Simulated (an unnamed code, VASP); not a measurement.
# BiAs in two plane-wave programs, part 2 of 2

Wanted: the spread between two codes on one cell, functional and k mesh. The cell is taken from a series of runs on this material, whose earlier steps may have relaxed, scaled, displaced or heated it; both programs get it as it stands.

VASP 6.6.1 and the unnamed code.

So far: The structure; VASP: single point, HSE06.

## Step 3: unnamed code: single point, HSE06

Level of this step: the unnamed code beside VASP: Kohn-Sham DFT, plane waves, HSE06 (unnamed code).

The unnamed code runs on its PAW soft_1 files.

The same cell, functional and mesh now go to the unnamed code, which takes its cutoff from its data sets.

Contents of input.yaml:

```yaml
crystal:
  lattice:
    - [3.9304314177, 0.0, 0.0]
    - [-1.9652157088, 3.4038534556, 0.0]
    - [0.0, 0.0, 26.3]
  atoms:
    - { symbol: As, position: [0.3333333333, 0.6666666667, 0.4706278333] }
    - { symbol: Bi, position: [0.6666666667, 0.3333333333, 0.5293721667] }
  periodic: [true, true, false]
kpoints:
  mp_grid: { grid: [3, 3, 1] }
  band_path:
    path: [[0.0, 0.0, 0.0], [0.5, 0.0, 0.0], [0.3333333333, 0.3333333333, 0.0]]
    npoints: 1
hamiltonian:
  xc: hse06
  pseudopotentials: { kind: paw, paw: { folder: soft_1 } }
scf:
  occupations: { method: fixed }
  n_extra_bands: 4
  convergence: { dr2_threshold: 1.0e-10 }
output:
  eigenvalues: true
  write_density: true
  write_potential: true
  elf: true
  volumetric_format: npy
```

The run is started by

```bash
$ dft run input.yaml --threads 4 --pin off --max-ram 17510MiB --backend cpu --events-out ev --progress --plain --runs-dir out
```

Numbers of over 12 decimals in the logs are rounded to 6 here.

What it wrote:

```text
scf.n_extra_bands = 4 over 15 filled bands (N_el = 30.0): the run solves 19 bands
Engine: dft, x86_64-unknown-linux-gnu
Pseudopotentials: kind: paw
Pseudopotential: As, paw, valence charge 15, recommended cutoff 420 eV (normal), soft_1/As.paw
Pseudopotential: Bi, paw, valence charge 15, recommended cutoff 420 eV (normal), soft_1/Bi.paw
Functional definition: HSE06
  parameter a = 0.25
  parameter omega = 0.11/bohr
  exchange = pbe_x - a*pbe_x_sr(omega) + a*exact_x_sr(omega)
  correlation = pbe_c
davidson cushion auto → on  (no smearing: the cushion is to keep the highest requested band from converging to the state above it; pin scf.eigensolver.cushion to override)
Crystal: 2 atoms, lattice volume = 351.858 Å³
Basis set: ecut = 420 eV, 6951 PW (Γ)
Bands: 19, of which v1, the nominal top of the filled ones, is band 15 counted from 1 (14 counted from 0)
Symmetry: 6 space group operations
Space group: P3m1 (ITA 156), of the structure as read, at distance tolerance 7.1e-5 Å
k-points: 3 of 9 (time reversal used)
Non-local potential: As, projectors of the file, l = 0: 2, l = 1: 2, l = 2: 3, l = 3: 1
Non-local potential: Bi, projectors of the file, l = 0: 2, l = 1: 2, l = 2: 2, l = 3: 1
PAW form: soft (Blöchl's): semilocal exchange-correlation on the pseudo side does not see the compensation charge
PAW frozen core: As, regenerated for the run's functional, and the local potential with it (the file was generated under x = pbe(κ = 0.804, μ = 0.219515), c = pbe(β = 0.066725))
PAW frozen core: Bi, regenerated for the run's functional, and the local potential with it (the file was generated under x = pbe(κ = 0.804, μ = 0.219515), c = pbe(β = 0.066725))
PAW one-centre angular grid: As, 590 points (default); XC on 64 Gauss nodes
PAW one-centre angular grid: Bi, 590 points (default); XC on 64 Gauss nodes
Initial density: superposition of atomic densities (neutral atoms: chi_scale 0, normalization atom)
Initial wavefunctions: pseudopotential atomic-orbital guess
Functional: x = pbe(κ = 0.804, μ = 0.219515), c = pbe(β = 0.066725), warm-up for x = pbe(κ = 0.804, μ = 0.219515) + 0.25 (exact − pbe) at short range (hse, ω = 0.207870 Å⁻¹), c = pbe(β = 0.066725); HSE06 as pw.x's `hse` composes it (authors' and Libxc's form: `xc: wpbeh`)
iter 1 solved again at ethr=7.48e-3 eV; its pass at ethr=1.00e-1 eV (dr2=2.24e0 eV) is discarded
SCF iter   1: F=—  HF=-17255.039519 eV  |F-HF|=—  |Δ(HF+E_count)|=         —  Δρ=1.24e-2  dr2=2.26e0  ethr=7.48e-3  ⟨swp⟩=5.3  Hψ=327  notcnv=0
preconditioner: auto → none  [insulator: Δε(μ)=1.448 eV  Ē_g=9.017 eV  n_scr=14 (ndim 8)  ℏωp=6.3 eV  f_vac=0.769]
SCF iter   2: F=—  HF=-17257.295491 eV  |F-HF|=—  |Δ(HF+E_count)|=    2.26e0  Δρ=2.35e-2  dr2=2.60e1  ethr=7.48e-3  ⟨swp⟩=7.3  Hψ=176  notcnv=0  defer=2  recentre
SCF iter   3: F=—  HF=-17254.822640 eV  |F-HF|=—  |Δ(HF+E_count)|=    2.47e0  Δρ=7.96e-3  dr2=5.83e-1  ethr=7.48e-3  ⟨swp⟩=4.7  Hψ=160  notcnv=0  defer=1
iter 4 solved again at ethr=1.74e-4 eV; its pass at ethr=1.94e-3 eV (dr2=5.21e-2 eV) is discarded
SCF iter   4: F=—  HF=-17254.762834 eV  |F-HF|=—  |Δ(HF+E_count)|=   5.98e-2  Δρ=3.99e-3  dr2=5.08e-2  ethr=1.74e-4  ⟨swp⟩=4.3  Hψ=274  notcnv=0  defer=2
SCF iter   5: F=—  HF=-17254.760585 eV  |F-HF|=—  |Δ(HF+E_count)|=   2.25e-3  Δρ=8.69e-4  dr2=7.16e-3  ethr=1.69e-4  ⟨swp⟩=4.7  Hψ=155  notcnv=0
SCF iter   6: F=—  HF=-17254.759511 eV  |F-HF|=—  |Δ(HF+E_count)|=   1.07e-3  Δρ=4.95e-4  dr2=5.23e-4  ethr=2.39e-5  ⟨swp⟩=3.7  Hψ=140  notcnv=0
SCF iter   7: F=—  HF=-17254.759527 eV  |F-HF|=—  |Δ(HF+E_count)|=   1.60e-5  Δρ=2.10e-4  dr2=1.78e-4  ethr=1.74e-6  ⟨swp⟩=5.0  Hψ=189  notcnv=0  defer=1
SCF iter   8: F=-17254.759495 eV  HF=-17254.759504 eV  |F-HF|=8.41e-6  |Δ(HF+E_count)|=   2.30e-5  Δρ=4.43e-5  dr2=1.02e-5  ethr=5.95e-7  ⟨swp⟩=4.0  Hψ=169  notcnv=0
SCF 1 stopped early in 8 iterations: F = -17254.759495 eV  dr2 = 1.02e-5
  greatest PAW one-centre occupation: 0.999 electrons in one spin orbital (limit 2), on the As atom at site 0 (counted from 0), in its partial waves of l = 2
Initial density: handed on by an earlier stage of this run
Initial wavefunctions: those handed on with the density
Functional: x = pbe(κ = 0.804, μ = 0.219515) + 0.25 (exact − pbe) at short range (hse, ω = 0.207870 Å⁻¹), c = pbe(β = 0.066725); HSE06 as pw.x's `hse` composes it (authors' and Libxc's form: `xc: wpbeh`)
Exchange kernel: α = 0.2500, screened, ω = 0.2079 Å⁻¹, Wigner–Seitz truncation, v(0) = 983.7849 eV·Å³, q-mesh 3×3×1, nearest image of the exchange supercell L = 11.79 Å, pair-density grid 18×18×120, without the augmentation charges, whose exchange is taken in its separable form by FFT convolution over the k-point mesh (sized by the pseudopotential files, 24×24×180 at the most)
Frozen-core exchange: fock
[...]
preconditioner: auto → none  [insulator: Δε(μ)=1.805 eV  Ē_g=9.455 eV  n_scr=14 (ndim 8)  ℏωp=6.2 eV  f_vac=0.781]
[...]
SCF 2 stopped early in 8 iterations: F = -17259.492406 eV  dr2 = 8.39e-7
hybrid outer 1: dexx = +7.546e-3 eV, tail = 4.06e-5 eV
Exchange kernel: α = 0.2500, screened, ω = 0.2079 Å⁻¹, Wigner–Seitz truncation, v(0) = 983.7849 eV·Å³, q-mesh 3×3×1, nearest image of the exchange supercell L = 11.79 Å, pair-density grid 18×18×120, without the augmentation charges, whose exchange is taken in its separable form by FFT convolution over the k-point mesh (sized by the pseudopotential files, 24×24×180 at the most)
Frozen-core exchange: fock
[...]
preconditioner: auto → none  [insulator: Δε(μ)=1.845 eV  Ē_g=9.467 eV  n_scr=14 (ndim 8)  ℏωp=6.2 eV  f_vac=0.782]
SCF iter   2: F=—  HF=-17259.492609 eV  |F-HF|=—  |Δ(HF+E_count)|=   1.85e-6  Δρ=8.66e-6  dr2=2.26e-7  ethr=2.73e-9  ⟨swp⟩=5.0  Hψ=229  notcnv=0
iter 3 solved again at ethr=3.50e-11 eV; its pass at ethr=4.32e-10 eV (dr2=1.05e-8 eV) is discarded
SCF iter   3: F=—  HF=-17259.492609 eV  |F-HF|=—  |Δ(HF+E_count)|=   8.47e-8  Δρ=2.92e-6  dr2=9.62e-8  ethr=3.50e-11  ⟨swp⟩=3.3  Hψ=317  notcnv=0
SCF iter   4: F=—  HF=-17259.492610 eV  |F-HF|=—  |Δ(HF+E_count)|=   5.29e-7  Δρ=2.97e-6  dr2=5.89e-8  ethr=3.44e-11  ⟨swp⟩=5.7  Hψ=239  notcnv=0
SCF iter   5: F=—  HF=-17259.492610 eV  |F-HF|=—  |Δ(HF+E_count)|=   1.01e-8  Δρ=9.40e-7  dr2=2.05e-8  ethr=3.44e-11  ⟨swp⟩=4.3  Hψ=202  notcnv=0  defer=1
SCF iter   6: F=—  HF=-17259.492610 eV  |F-HF|=—  |Δ(HF+E_count)|=   3.60e-9  Δρ=4.00e-7  dr2=4.16e-9  ethr=3.44e-11  ⟨swp⟩=3.3  Hψ=138  notcnv=0
SCF iter   7: F=—  HF=-17259.492610 eV  |F-HF|=—  |Δ(HF+E_count)|=   1.42e-8  Δρ=4.90e-7  dr2=1.29e-9  ethr=4.65e-12  ⟨swp⟩=5.0  Hψ=195  notcnv=0  defer=1
SCF iter   8: F=—  HF=-17259.492610 eV  |F-HF|=—  |Δ(HF+E_count)|=  4.04e-10  Δρ=7.86e-8  dr2=2.06e-10  ethr=3.29e-12  ⟨swp⟩=3.0  Hψ=146  notcnv=0
SCF iter   9: F=—  HF=-17259.492610 eV  |F-HF|=—  |Δ(HF+E_count)|=  7.17e-10  Δρ=1.37e-7  dr2=2.06e-10  ethr=1.00e-12  ⟨swp⟩=5.3  Hψ=163  notcnv=0
SCF iter  10: F=-17259.492610 eV  HF=-17259.492610 eV  |F-HF|=7.28e-12  |Δ(HF+E_count)|=  3.64e-11  Δρ=1.70e-8  dr2=7.16e-12  ethr=1.00e-12  ⟨swp⟩=3.7  Hψ=135  notcnv=0
SCF 3 converged in 10 iterations: F = -17259.492610 eV  dr2 = 7.16e-12
hybrid outer 2: dexx = +7.344e-7 eV, tail = 2.02e-8 eV, Δε = 2.67e-3 eV (about 8.71e-5 eV left of the loop's levels)
NSCF: frozen V_eff on 3 k-points
WARN: The output density's exchange-correlation potential varies sharply where the density is thin. Do not read a vacuum level from v_tot or v_xc, or from such a field of the output density. On a cell that repeats whose density bears no net charge and no dipole along the vacuum's axis use v_es (v_loc + v_h of the components); under efield.dipole_correction with no amplitude use v_es + v_field, which holds any externa [...]
hybrid SCF converged: 2 outer / 18 inner (+8 warm-up), last move |dexx| = 7.34e-7 eV, tail = 2.02e-8 eV
Stability not checked: this state was not tested for a lower state beside it, because the functional holds exact exchange (a hybrid, or Hartree-Fock), whose exchange loop this test does not read (fock_operator; see scf.lower_state_search)
Free energy (F): -17259.492610 eV
Frozen-core exchange: fock
Harris-Foulkes:  -17259.492610 eV  (|F-HF|=7.28e-12)
Internal energy: -17259.492610 eV  (E = F + TS)
E sigma→0 (E₀):  -17259.492610 eV
Fermi energy:    -4.915990 eV
--- Per-component energies (eV) ---
  E_band       = -828.953276
  E_kinetic    = 350.206749
  E_local      = -37044.887338  (includes V_loc(G=0)·N_el)
  E_nonlocal   = 12.527921
  E_hartree    = 18266.718373
  E_xc         = -177.666648
  E_vxc        = -162.703696  (∫ρ·V_xc dr)
  E_exx        = -96.012193  (= α·E_x^exact, valence–valence)
  E_paw        = -12627.773799  (= ΣΔE_a)
  E_vpaw       = -325.509797  (= ΣTr[D̂ρ^β])
  E_aug_tail   = 0.000211  (compensation charges beyond the density's cutoff)
  E_ewald      = 14058.003040
  E_core_change = -0.608925  (= ΣΔE_core)
  E_smearing   = -0.000000  (= −TS)
  E_closure    = -0.000000  (closes the sum)
  Σ components = -17259.492610   (vs F -17259.492610, Δ=3.64e-12)
--- Band table (eV) ---
  k-point 0: bands = [... 11 lower, -13.2280, -5.6093, -4.9160, -4.9160, -3.0706, -0.8880, -0.8880, -0.7289]
  k-point 1: bands = [... 11 lower, -13.9201, -8.4341, -6.3455, -5.9612, -3.0613, -0.9554, -0.1519, 0.5921]
  k-point 2: bands = [... 11 lower, -15.6065, -8.9603, -7.1806, -7.0094, -2.6972, -0.7422, -0.1058, 2.5283]
  the weakly bound empty levels are not read free of the cell's end (exact_exchange)
```

Elapsed: 12 s, on 4 threads of Intel Xeon 6975P-C (Granite Rapids), shared host; peak memory 1 GiB.

In the SCF lines HF is the Harris–Foulkes energy and dr2 the Hartree energy of the density residual, in eV; the loop may stop once dr2 is under the threshold and the program's other checks hold. Hψ counts applications of the Hamiltonian.

## Step 4: Comparison

Known differences besides the potentials themselves: exact exchange at q = 0 is treated differently, which shows on coarse meshes; VASP keeps PBE cores, the unnamed code makes them for the functional; fixed occupations in the unnamed code, narrow Gaussian smearing in VASP; the unnamed code cuts the interaction across the vacuum, VASP repeats the sheet with a dipole correction (LDIPOL); the data sets hold 30 valence electrons in the unnamed code (on its PAW soft_1 files) and 20 in VASP; the cutoff is 420 eV in the unnamed code and 400 eV in VASP; VASP takes a coarser grid for exact exchange (PRECFOCK = Fast). Total energies have different zeros and are not compared.

Compared:

| quantity | unnamed code | VASP | difference |
| --- | --- | --- | --- |
| gap on the k mesh (eV) | 1.845 | 1.841 | +0.005 |

A gap on the mesh is an upper bound, since the band edges may lie between its points; neither run holds spin-orbit coupling, which can move the band edges of a compound of Bi. Where the cell holds vacuum, a pressure given here is an average over it and none of the material.

## Step 5: Outcome

* difference in gap on the k mesh (single point, HSE06): 0.0047 eV

What this shows: The difference in gap on the k mesh is 0.0047 eV (single point, HSE06), within the 0.08 eV picked in this series as the mark of a large difference. The data sets hold unlike numbers of valence electrons (30 in the unnamed code and 20 in VASP), so part of the differences may come from the potentials. Such differences can come from data sets, numerical settings and the points named under the comparisons, not from the functional's error against experiment.

[Lines on the potential files, build, host, timing and source positions are cut from VASP's logs without a mark.]

[Logs are printed without paths, hosts, clocks, repeated set-up lines and the standing remarks that a program may print on its own settings, such as how far it seeks lower states.]

[Hosts, paths, dates, database ids (printed as entryN), source tags and the programs' standing remarks are cut or masked in the printed files.]

[VASP runs that did not converge can be left out without a line of their own.]
